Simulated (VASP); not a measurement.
Calculation: PBE GGA, VASP's PBE PAW potentials (set 64) (plane waves; VASP).

Input for VASP

### POSCAR
```
PbI2
1.0
  2.3291340505   1.3447257636   7.9244550954
 -2.3291340505   1.3447257636   7.9244550954
  0.0000000000  -2.6894526138   7.9244551099
Pb I
1 2
Cartesian
  0.0000000000   0.0000000000   0.0000000000
 -0.0000000000  -0.0000008164  17.8620466986
  0.0000000000  -0.0000002702   5.9113186021
```

**KPOINTS**
```
Automatic mesh
0
Gamma
7 7 7
0 0 0
```

INCAR:
```
# general
SYSTEM  = PbI2
PREC    = Normal
ENCUT   = 400   # plane-wave cut-off (eV)
LREAL   = F
LASPH   = T   # aspherical one-centre terms

# electronic loop
EDIFF   = 1E-5   # SCF stop (eV)
NELM    = 100
NELMIN  = 4
ALGO    = Fast
LMAXMIX = 4   # l cut-off of mixed one-centre charges

# smearing
ISMEAR  = 0
SIGMA   = 0.05   # width (eV)

# functional
GGA     = PE

# ions
IBRION  = 2   # conjugate gradients
NSW     = 20   # most ionic steps
ISIF    = 2   # forces and stress, cell fixed
EDIFFG  = -0.03

# output
LWAVE   = F
LCHARG  = F
```

POTCAR, in this order: Pb I (PBE.64 set). Program: vasp_std.

The resulting files:

File OSZICAR:
```
       N       E                     dE             d eps       ncg     rms          rms(c)
DAV:   1     0.810082977905E+02    0.81008E+02   -0.53697E+03  1144   0.855E+02
DAV:   2    -0.188189143910E+01   -0.82890E+02   -0.80224E+02  1584   0.145E+02
DAV:   3    -0.874106768432E+01   -0.68592E+01   -0.68279E+01  1344   0.469E+01
DAV:   4    -0.888050398479E+01   -0.13944E+00   -0.13940E+00  1596   0.837E+00
DAV:   5    -0.888153017387E+01   -0.10262E-02   -0.10262E-02  1455   0.744E-01    0.619E+00
RMM:   6    -0.858040134701E+01    0.30113E+00   -0.33365E-01  1144   0.247E+00    0.410E+00
RMM:   7    -0.857410871012E+01    0.62926E-02   -0.22678E-01  1144   0.200E+00    0.204E+00
RMM:   8    -0.857359353811E+01    0.51517E-03   -0.56797E-02  1144   0.122E+00    0.765E-01
RMM:   9    -0.856927010138E+01    0.43234E-02   -0.11514E-02  1144   0.547E-01    0.320E-01
RMM:  10    -0.856923846464E+01    0.31637E-04   -0.10180E-03  1153   0.193E-01    0.219E-01
RMM:  11    -0.856908115380E+01    0.15731E-03   -0.17940E-04  1144   0.936E-02    0.242E-02
RMM:  12    -0.856907856307E+01    0.25907E-05   -0.42449E-05  1018   0.462E-02
   1 F= -.85690786E+01 E0= -.85690786E+01  d E =-.856908E+01
       N       E                     dE             d eps       ncg     rms          rms(c)
DAV:   1    -0.858665400988E+01   -0.17573E-01   -0.82119E-01  1224   0.488E+00    0.409E-01
RMM:   2    -0.858912948967E+01   -0.24755E-02   -0.28693E-02  1144   0.113E+00    0.124E-01
RMM:   3    -0.858929416234E+01   -0.16467E-03   -0.24631E-03  1145   0.445E-01    0.968E-02
RMM:   4    -0.858930826966E+01   -0.14107E-04   -0.58208E-04  1144   0.218E-01    0.224E-02
RMM:   5    -0.858931720578E+01   -0.89361E-05   -0.10276E-04  1089   0.102E-01    0.189E-02
RMM:   6    -0.858932002106E+01   -0.28153E-05   -0.27247E-05   831   0.509E-02
   2 F= -.85893200E+01 E0= -.85893200E+01  d E =-.202415E-01
       N       E                     dE             d eps       ncg     rms          rms(c)
DAV:   1    -0.860639211947E+01   -0.17075E-01   -0.73752E+00  1144   0.147E+01    0.129E+00
RMM:   2    -0.862934857110E+01   -0.22956E-01   -0.26634E-01  1144   0.345E+00    0.401E-01
RMM:   3    -0.863103489509E+01   -0.16863E-02   -0.23467E-02  1145   0.137E+00    0.314E-01
RMM:   4    -0.863111669551E+01   -0.81800E-04   -0.55861E-03  1153   0.676E-01    0.655E-02
RMM:   5    -0.863121278402E+01   -0.96089E-04   -0.10548E-03  1211   0.314E-01    0.541E-02
RMM:   6    -0.863123653036E+01   -0.23746E-04   -0.24980E-04  1167   0.144E-01    0.389E-02
RMM:   7    -0.863124289425E+01   -0.63639E-05   -0.31921E-05   876   0.519E-02
   3 F= -.86312429E+01 E0= -.86312429E+01  d E =-.621643E-01
       N       E                     dE             d eps       ncg     rms          rms(c)
DAV:   1    -0.851710918456E+01    0.11413E+00   -0.29132E+01  1144   0.292E+01    0.284E+00
RMM:   2    -0.861457563724E+01   -0.97466E-01   -0.11265E+00  1144   0.705E+00    0.861E-01
RMM:   3    -0.862300449260E+01   -0.84289E-02   -0.10297E-01  1144   0.285E+00    0.676E-01
RMM:   4    -0.862325993595E+01   -0.25544E-03   -0.23090E-02  1158   0.142E+00    0.180E-01
RMM:   5    -0.862372070974E+01   -0.46077E-03   -0.49163E-03  1226   0.671E-01    0.914E-02
RMM:   6    -0.862382859267E+01   -0.10788E-03   -0.10345E-03  1273   0.288E-01    0.607E-02
RMM:   7    -0.862384612878E+01   -0.17536E-04   -0.12050E-04  1073   0.990E-02    0.247E-02
RMM:   8    -0.862385099476E+01   -0.48660E-05   -0.41469E-05   930   0.536E-02
   4 F= -.86238510E+01 E0= -.86238510E+01  d E =-.547724E-01
       N       E                     dE             d eps       ncg     rms          rms(c)
DAV:   1    -0.861090670085E+01    0.12939E-01   -0.95442E+00  1144   0.167E+01    0.143E+00
RMM:   2    -0.864105735920E+01   -0.30151E-01   -0.34159E-01  1144   0.391E+00    0.495E-01
RMM:   3    -0.864325974608E+01   -0.22024E-02   -0.31153E-02  1144   0.156E+00    0.340E-01
RMM:   4    -0.864344796523E+01   -0.18822E-03   -0.67232E-03  1145   0.756E-01    0.102E-01
RMM:   5    -0.864355815799E+01   -0.11019E-03   -0.12960E-03  1191   0.357E-01    0.647E-02
RMM:   6    -0.864359053615E+01   -0.32378E-04   -0.32948E-04  1192   0.174E-01    0.411E-02
RMM:   7    -0.864358802346E+01    0.25127E-05   -0.58490E-05   984   0.707E-02
   5 F= -.86435880E+01 E0= -.86435880E+01  d E =-.745095E-01
```

### OUTCAR
```
------------------------ aborting loop because EDIFF is reached ----------------------------------------
  FORCE on cell =-STRESS in cart. coord.  units (eV):
  Direction    XX          YY          ZZ          XY          YZ          ZX
  --------------------------------------------------------------------------------------
  Total        0.0010404      0.0010404     -0.0336282      0.0000000      0.0000000      0.0000000
  in kB        0.0111939      0.0111939     -0.3617976      0.0000000      0.0000000      0.0000000
  external PRESSURE =      -0.1131366 kB  Pullay stress =       0.0000000 kB
  volume of cell :      148.92
      direct lattice vectors                 reciprocal lattice vectors
     2.329134050  1.344725764  7.924455095     0.214672058  0.123940975  0.042063886
    -2.329134050  1.344725764  7.924455095    -0.214672058  0.123940975  0.042063886
     0.000000000 -2.689452614  7.924455110     0.000000000 -0.247881949  0.042063869
 POSITION                                       TOTAL-FORCE (eV/Angst)
 -----------------------------------------------------------------------------------
      0.00000     -0.00000      0.00000        -0.000000     -0.000000     -0.000000
      0.00000     -0.00000     17.71114         0.000000      0.000000     -0.007848
      0.00000     -0.00000      6.06222         0.000000     -0.000000      0.007848
 -----------------------------------------------------------------------------------
    total drift:                               -0.000000     -0.000000      0.000000
  FREE ENERGIE OF THE ION-ELECTRON SYSTEM (eV)
  ---------------------------------------------------
  free  energy   TOTEN  =        -8.6435880235 eV

  energy  without entropy=       -8.6435880235  energy(sigma->0) =       -8.64358802

 reached required accuracy - stopping structural energy minimisation
```
(Selected blocks of OUTCAR.)

**CONTCAR**
```
PbI2
   1.00000000000000
     2.3291340505000000    1.3447257636000001    7.9244550953999999
    -2.3291340505000000    1.3447257636000001    7.9244550953999999
     0.0000000000000000   -2.6894526137999999    7.9244551099000002
  Pb              I
     1     2
Direct
     0.0000000000000000    0.0000000000000000    0.0000000000000000
     0.7449994000457888    0.7449994000457888    0.7449994000457888
     0.2550005999542110    0.2550005999542110    0.2550005999542110
```

The structure comes from a computed database's PbI2 entry (R-3m); how it stands against other phases isn't given here. This run relaxes the ions in a fixed cell. Symmetry was kept, so distortions that lower it aren't found.
